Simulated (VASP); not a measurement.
Input for VASP

### KPOINTS
```
Automatic mesh
0
Gamma
2 2 2
0 0 0
```

**POSCAR**
```
PtAl2
1
    0.0000000000     3.0141000000     3.0141000000
    3.0141000000     0.0000000000     3.0141000000
    3.0141000000     3.0141000000     0.0000000000
Al Pt
2 1
Direct
  0.2500000000   0.2500000000   0.2500000000
  0.7500000000   0.7500000000   0.7500000000
  0.0000000000   0.0000000000   0.0000000000
```

**INCAR**
```
SYSTEM = PtAl2
PREC = Accurate
ENCUT = 400
EDIFF = 1E-6
NELM = 100
ALGO = Normal
LREAL = .FALSE.
LASPH = .TRUE.
ISMEAR = 0
SIGMA = 0.001
GGA = PE
LMAXMIX = 6
LWAVE = .FALSE.
LCHARG = .FALSE.
ISIF = 2
```

POTCAR, in this order: Al Pt (PBE.64 set). Program: vasp_std.

Output of the run:

### standard output
```
 POSCAR found type information on POSCAR AlPt
 POSCAR found :  2 types and       3 ions
 Reading from existing POTCAR
 Reading from existing POTCAR
 LDA part: xc-table for (Slater+PW92), standard interpolation
 POSCAR, INCAR and KPOINTS ok, starting setup
 WAVECAR not read
 entering main loop
       N       E                     dE             d eps       ncg     rms          rms(c)
DAV:   1     0.424523481307E+02    0.42452E+02   -0.53097E+03    72   0.872E+02
DAV:   2    -0.150121965971E+02   -0.57465E+02   -0.49191E+02   100   0.169E+02
DAV:   3    -0.167433757898E+02   -0.17312E+01   -0.17157E+01    84   0.267E+01
DAV:   4    -0.167555736290E+02   -0.12198E-01   -0.11891E-01    96   0.284E+00
DAV:   5    -0.167557767925E+02   -0.20316E-03   -0.20307E-03    88   0.346E-01    0.757E+00
DAV:   6    -0.162256759664E+02    0.53010E+00   -0.28534E+00    72   0.137E+01    0.198E+00
DAV:   7    -0.161451092158E+02    0.80567E-01   -0.16588E-01    72   0.313E+00    0.140E+00
DAV:   8    -0.161165480738E+02    0.28561E-01   -0.39745E-02    84   0.197E+00    0.269E-01
DAV:   9    -0.161170919352E+02   -0.54386E-03   -0.65211E-04    84   0.187E-01    0.161E-01
DAV:  10    -0.161174840659E+02   -0.39213E-03   -0.43406E-04    72   0.140E-01    0.129E-02
DAV:  11    -0.161174992314E+02   -0.15165E-04   -0.13095E-05    84   0.276E-02    0.826E-03
DAV:  12    -0.161175053000E+02   -0.60686E-05   -0.10955E-05    72   0.200E-02    0.753E-04
DAV:  13    -0.161175054099E+02   -0.10994E-06   -0.10704E-07    52   0.224E-03
   1 F= -.16117505E+02 E0= -.16117237E+02  d E =-.536263E-03
```

File OUTCAR:
```
------------------------ aborting loop because EDIFF is reached ----------------------------------------
  FORCE on cell =-STRESS in cart. coord.  units (eV):
  Direction    XX          YY          ZZ          XY          YZ          ZX
  --------------------------------------------------------------------------------------
  Total       -3.1168898     -3.1168898     -3.1168898      0.0000000     -0.0000000      0.0000000
  in kB      -91.1861875    -91.1861875    -91.1861875      0.0000000     -0.0000000      0.0000000
  external PRESSURE =     -91.1861875 kB  Pullay stress =       0.0000000 kB
  volume of cell :       54.76
      direct lattice vectors                 reciprocal lattice vectors
     0.000000000  3.014100000  3.014100000    -0.165886998  0.165886998  0.165886998
     3.014100000  0.000000000  3.014100000     0.165886998 -0.165886998  0.165886998
     3.014100000  3.014100000  0.000000000     0.165886998  0.165886998 -0.165886998
 POSITION                                       TOTAL-FORCE (eV/Angst)
 -----------------------------------------------------------------------------------
      1.50705      1.50705      1.50705        -0.000000     -0.000000     -0.000000
      4.52115      4.52115      4.52115         0.000000      0.000000      0.000000
      0.00000      0.00000      0.00000         0.000000     -0.000000      0.000000
 -----------------------------------------------------------------------------------
    total drift:                               -0.000000     -0.000000      0.000000
  FREE ENERGIE OF THE ION-ELECTRON SYSTEM (eV)
  ---------------------------------------------------
  free  energy   TOTEN  =       -16.1175054099 eV

  energy  without entropy=      -16.1169691470  energy(sigma->0) =      -16.11723728
```
(Selected blocks of OUTCAR.)

### Question
The run ends quietly. Is anything wrong with it?

### Answer
The cause: a metal was run with a tiny SIGMA on a coarse mesh. The run ends without an error. Against the sound run, the energy per atom (σ→0) goes up by 0.030 eV/atom; the pressure drops by 4.19 GPa. To mend it, set ISMEAR = 1, set SIGMA = 0.1, correct KPOINTS.
**KPOINTS**
```
Automatic mesh
0
Gamma
7 7 7
0 0 0
```
The mended run (PBE GGA, plane waves, VASP's PBE PAW potentials (set 64)) converges, and its OSZICAR ends with
```
   1 F= -.16207694E+02 E0= -.16207652E+02  d E =-.127792E-03
```

The compound is PtAl2 in the fluorite structure. The cell was not relaxed at this level.
